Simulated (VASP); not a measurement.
```xyz
2
Lattice="2.7275 0.0000 0.0000 0.0000 2.7941 0.0000 0.0000 0.0000 3.6770" Properties=species:S:1:pos:R:3 pbc="T T T"
Fe     0.0000     0.0000     0.0000
Pt     1.4408     1.3970     1.8385
```
Starting moments (μB, in the order of the record's atoms Fe Pt): 3.0 0.0.

The base run (VASP): PBE GGA, plane waves, VASP's PBE PAW potentials (set 64). Settings: 400 eV cut-off, 12×12×9 Γ-centred mesh, first-order Methfessel-Paxton smearing of 0.10 eV, potentials Fe Pt, PREC = Accurate, LASPH = .TRUE., LREAL = .FALSE., ADDGRID not set.

One setting is varied; ΔE counts from the base run. The base run took about 70 core-seconds. The timings are rough (shared machines, no repeats); factors under 2 mean little.

Pressures at a finite cut-off, here 400 eV, hold a Pulay part, which wasn't tested here.

```csv
setting,cost over the base run,electronic steps,ΔE (meV/atom),pressure (GPa)
PREC = Normal,within a factor of 2,15,0.0,0.20
PREC = Low,within a factor of 2,15,-0.6,0.20
base run,reference,15,0.0,0.20
LASPH = .FALSE.,within a factor of 2,15,-0.1,0.25
PREC = Single,within a factor of 2,15,-0.3,0.27
ADDGRID = .TRUE.,within a factor of 2,15,0.0,0.20
LREAL = Auto,within a factor of 2,15,-0.1,0.17
```

Left out are runs that failed, have no time on record or changed the cell.

The compound is FePt in the L1_0 structure. The cell was not relaxed at this level, it is distorted from the ideal structure.
